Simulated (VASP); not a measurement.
Consider the following.

```
V
1.0
   -1.47586     1.47586     1.47586
    1.47586    -1.47586     1.47586
    1.47586     1.47586    -1.47586
V
1
Direct
  0.00000   0.00000   0.00000
```

All values below come from PBEsol GGA, VASP's PBE PAW potentials (set 64) (plane waves; VASP). Numerical set-up: 480 eV cut-off, 16×16×16 Γ-centred mesh, first-order Methfessel-Paxton smearing of 0.10 eV, potentials V_sv.

Each relaxation starts from this cell, which is not at zero pressure: at this level it is already under 1.2 GPa. Volume changes are counted from it. Other phases were not tried.

Problem. The cell is relaxed at 10 GPa. What happens?

Solution. The volume per atom goes from 12.86 to 12.35 Å³ (-4.0 %), and the conventional cubic cell becomes a = b = c = 2.912 Å, α = β = γ = 90.00°, space group Im-3m.

Problem. The cell is relaxed at 15 GPa. What happens?

Solution. The volume per atom goes from 12.86 to 12.09 Å³ (-6.0 %), and the conventional cubic cell becomes a = b = c = 2.891 Å, α = β = γ = 90.00°, space group Im-3m.

Failed runs are left out, and for metals the shear rows, which the mesh's noise covers.

The compound is V in the bcc structure. The run is not spin-polarised, so no magnetic state was tried.
